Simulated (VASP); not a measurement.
**VASP 6.6.1 run: YP**

INCAR

```
ENCUT = 520
NELM = 120
LREAL = .FALSE.
IBRION = -1
LASPH = .TRUE.
PREC = Accurate
NSW = 0
ISIF = 2
GGA = PE
NBANDS = 15
ISMEAR = -1
SIGMA = 0.02
LWAVE = .FALSE.
EDIFF = 1E-7
LCHARG = .FALSE.
```

KPOINTS

```
KPOINTS created by Atomic Simulation Environment
0
Monkhorst-Pack
6 6 6
0 0 0
```

POSCAR

```
Y  P
 1.0000000000000000
    -0.0324000000000000    2.8035000000000001    2.8342000000000001
     2.8683999999999998    0.0253000000000000    2.7765000000000000
     2.9422999999999999    2.8197000000000001   -0.0486000000000000
 Y   P
   1   1
Cartesian
  5.7700272699999999  2.8432624500000001  2.7003506399999999
  2.8677150999999999  2.9128907599999998  2.8223291900000000
```

The recommended PBE PAW datasets give the neutral cell 16 valence electrons.

Command

```
mpirun -np 1 vasp_std
```

OSZICAR

```
N       E                     dE             d eps       ncg     rms          rms(c)
DAV:   1     0.455988925217E+02    0.45599E+02   -0.76336E+03  3240   0.100E+03
DAV:   2    -0.136468261995E+02   -0.59246E+02   -0.55347E+02  4183   0.197E+02
DAV:   3    -0.162342149404E+02   -0.25874E+01   -0.25648E+01  4766   0.306E+01
DAV:   4    -0.163142047424E+02   -0.79990E-01   -0.79970E-01  4052   0.536E+00
DAV:   5    -0.163159508085E+02   -0.17461E-02   -0.17455E-02  4723   0.637E-01    0.279E+01
DAV:   6    -0.151143048892E+02    0.12016E+01   -0.16731E+00  3744   0.752E+00    0.214E+01
DAV:   7    -0.150693316376E+02    0.44973E-01   -0.52013E-01  4848   0.435E+00    0.800E+00
DAV:   8    -0.150610436741E+02    0.82880E-02   -0.10586E-01  3772   0.194E+00    0.507E-01
DAV:   9    -0.150587890469E+02    0.22546E-02   -0.13612E-02  3647   0.734E-01    0.397E-01
DAV:  10    -0.150581905121E+02    0.59853E-03   -0.15271E-03  3660   0.321E-01    0.278E-01
DAV:  11    -0.150582211030E+02   -0.30591E-04   -0.24056E-04  4310   0.129E-01    0.105E-01
DAV:  12    -0.150582193458E+02    0.17572E-05   -0.16989E-05  4052   0.319E-02    0.499E-02
DAV:  13    -0.150582172706E+02    0.20751E-05   -0.18916E-06  4471   0.105E-02    0.173E-02
DAV:  14    -0.150582171713E+02    0.99327E-07   -0.75528E-07  4038   0.571E-03
   1 F= -.15058217E+02 E0= -.15058149E+02  d E =-.136067E-03
```

From OUTCAR

```
k-points           NKPTS =    108   k-points in BZ     NKDIM =    108   number of bands    NBANDS=     15

   NELECT =      16.0000    total number of electrons

   dimension x,y,z NGX =    30 NGY =   30 NGZ =   30
   dimension x,y,z NGXF=    60 NGYF=   60 NGZF=   60

  energy-cutoff  :      520.00
  volume of cell :       46.26
      direct lattice vectors                 reciprocal lattice vectors
    -0.032400000  2.803500000  2.834200000    -0.169266196  0.179611664  0.173232120
     2.868400000  0.025300000  2.776500000     0.175702038 -0.180234066  0.180290364
     2.942300000  2.819700000 -0.048600000     0.166717211  0.177685080 -0.173854522

 k-points in reciprocal lattice and weights: KPOINTS created by Atomic Simulation Env
   0.08333333  0.08333333  0.08333333       0.009
   0.25000000  0.08333333  0.08333333       0.009
   0.41666667  0.08333333  0.08333333       0.009
  -0.41666667  0.08333333  0.08333333       0.009
  -0.25000000  0.08333333  0.08333333       0.009
  -0.08333333  0.08333333  0.08333333       0.009
   0.08333333  0.25000000  0.08333333       0.009
   0.25000000  0.25000000  0.08333333       0.009
   ...

 E-fermi :   4.4443

 k-point     1 :       0.0833    0.0833    0.0833
  band No.  band energies     occupation
      1     -37.7989      2.00000
      2     -17.7460      2.00000
      3     -17.7255      2.00000
      4     -17.7144      2.00000
      5      -5.8817      2.00000
      6       4.0424      2.00000
      7       4.1692      2.00000
      8       4.3809      1.91943
      9       5.8488      0.00000
     10       6.1262      0.00000
     11       6.2403      0.00000
     12       6.9612      0.00000
     13       7.2525      0.00000
     14       9.1759      0.00000
     15      12.8560      0.00000

 k-point     2 :       0.2500    0.0833    0.0833
  band No.  band energies     occupation
      1     -37.7939      2.00000
      2     -17.8100      2.00000
      3     -17.7546      2.00000
      4     -17.7149      2.00000
      5      -5.4560      2.00000
      6       2.4237      2.00000
      7       3.2681      2.00000
      8       3.5266      2.00000
      9       6.4033      0.00000
     10       6.6142      0.00000
     11       6.9578      0.00000
     12       7.5885      0.00000
     13       9.2871      0.00000
     14      10.8590      0.00000
     15      13.6364      0.00000

 k-point     3 :       0.4167    0.0833    0.0833
  band No.  band energies     occupation
      1     -37.7866      2.00000
      2     -17.9202      2.00000
      3     -17.7695      2.00000
      4     -17.7227      2.00000
      5      -4.7160      2.00000
      6       0.7695      2.00000
      7       2.5264      2.00000
      8       2.7046      2.00000
      9       7.1687      0.00000
     10       7.4881      0.00000
     11       8.3160      0.00000
     12       9.6211      0.00000
     13      10.3070      0.00000
     14      11.8084      0.00000
     15      12.9014      0.00000

 ...

  Total       -1.3319833      0.7932223      0.0840942     -0.2415896     -0.1481261      0.4487815
  in kB      -46.1329055     27.4730555      2.9125805     -8.3673945     -5.1303103     15.5434350
  external PRESSURE =      -5.2490898 kB  Pullay stress =       0.0000000 kB

 POSITION                                       TOTAL-FORCE (eV/Angst)
 -----------------------------------------------------------------------------------
      5.77003      2.84326      2.70035         0.028878      0.493352      0.302760
      2.86772      2.91289      2.82233        -0.028878     -0.493352     -0.302760
 -----------------------------------------------------------------------------------
    total drift:                                0.000026      0.000053     -0.000025

  FREE ENERGIE OF THE ION-ELECTRON SYSTEM (eV)
  ---------------------------------------------------
  free  energy   TOTEN  =       -15.0582171713 eV

  energy  without entropy=      -15.0580811044  energy(sigma->0) =      -15.05814914
```

It converged. Results: gap between bands v and c on the k mesh 0.14 eV; least direct gap on the k mesh 0.94 eV; pressure -0.5 GPa; largest force 0.58 eV/Å. Band v is the last that the valence electrons fill when counted band by band, and c is the next.

The shifted mesh misses Γ, so a band edge there is missed.

On sound settings PBE gives a gap of -0.63 eV on its mesh and a pressure of -0.6 GPa for the intended cell.

The run took about 68 s on one core of a shared host (Intel Xeon Platinum 8488C) and held 0.24 GiB at most.
